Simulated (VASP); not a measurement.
```xyz
3
Lattice="3.7180 0.0000 0.0000 -1.8590 3.2198 0.0000 0.0000 0.0000 6.0846" Properties=species:S:1:pos:R:3 pbc="T T T"
Zr     0.0010    -0.0289    -0.0210
S      1.8551     1.0931     4.6580
S      0.0029     2.1556     1.4476
```

These are PBE GGA, VASP's PBE PAW potentials (set 64) (plane waves; VASP) values and carry that method's errors. Settings: 300 eV cut-off, 5×5×3 Γ-centred mesh, Gaussian smearing of 0.010 eV, potentials Zr_sv S.

**Question.** The ions are relaxed. Predict the relaxed structure.

**Answer.** 
```xyz
3
Lattice="3.7180 0.0000 0.0000 -1.8590 3.2198 0.0000 0.0000 0.0000 6.0846" Properties=species:S:1:pos:R:3 pbc="T T T"
Zr     1.8594     3.2160     0.0001
S      1.8595     1.0738     4.6550
S     -0.0009     2.1499     1.4295
```
Space group P-3m1 (164), at a tolerance of 0.03 Å.

**Question.** How much energy does the relaxation gain?

**Answer.** The energy (σ→0) changes by -3.2 meV/atom, in 6 ionic steps.

The structure comes from a computed database's ZrS2 entry; how it stands against other phases isn't given here. In the starting cell atoms are displaced from their ideal sites. This run relaxes the ions in a fixed cell. The run is one of a series of settings (EDIFFG = -0.03, IBRION = 2, NSW = 50 against the base run), some of them coarse on purpose.
